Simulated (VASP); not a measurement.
OSZICAR of a VASP run on Os:

**OSZICAR**
```
       N       E                     dE             d eps       ncg     rms          rms(c)
DAV:   1    -0.418544025130E+03   -0.41854E+03   -0.95705E-03  2352   0.344E-01    0.122E-01
DAV:   2    -0.418543183672E+03    0.84146E-03   -0.77374E-03  2864   0.489E-01    0.126E-01
DAV:   3    -0.418543079935E+03    0.10374E-03   -0.42577E-03  3280   0.414E-01    0.866E-02
DAV:   4    -0.418542980673E+03    0.99262E-04   -0.18710E-03  3282   0.258E-01    0.728E-02
DAV:   5    -0.418542917571E+03    0.63102E-04   -0.55257E-04  3094   0.128E-01    0.110E-02
DAV:   6    -0.418542961937E+03   -0.44366E-04   -0.44794E-05  2286   0.465E-02    0.108E-02
DAV:   7    -0.418543020441E+03   -0.58504E-04   -0.11344E-05  2002   0.287E-02    0.680E-03
DAV:   8    -0.418543071946E+03   -0.51505E-04   -0.89063E-06  1844   0.262E-02    0.454E-03
DAV:   9    -0.418543089409E+03   -0.17462E-04   -0.66549E-06  1644   0.198E-02    0.253E-03
DAV:  10    -0.418543083155E+03    0.62538E-05   -0.55347E-06  1628   0.180E-02    0.177E-03
DAV:  11    -0.418543093055E+03   -0.99006E-05   -0.30290E-06  1478   0.164E-02    0.121E-03
DAV:  12    -0.418543091154E+03    0.19015E-05   -0.17119E-06  1336   0.944E-03    0.102E-03
DAV:  13    -0.418543090572E+03    0.58143E-06   -0.11059E-06  1154   0.977E-03
   1 F= -.41854309E+03 E0= -.41854132E+03  d E =-.531980E-02
```

Question: Which electronic solver shows in the log?

Answer: It is blocked Davidson (ALGO = Normal, or the opening steps of other solvers). The INCAR had ALGO = Normal.

Question: Can the final energy be trusted as converged?

Answer: Self-consistency was reached. It stopped with EDIFF = 1E-6, NELM = 100 (r2SCAN meta-GGA, plane waves, VASP's PBE PAW potentials (set 64)). This was a single-point run: the atoms were held fixed, and forces of up to 0.58 eV/Å remain, so the energy is not that of a relaxed slab.

The cell is a thin slab with vacuum, built from Os (hcp): (100) face.
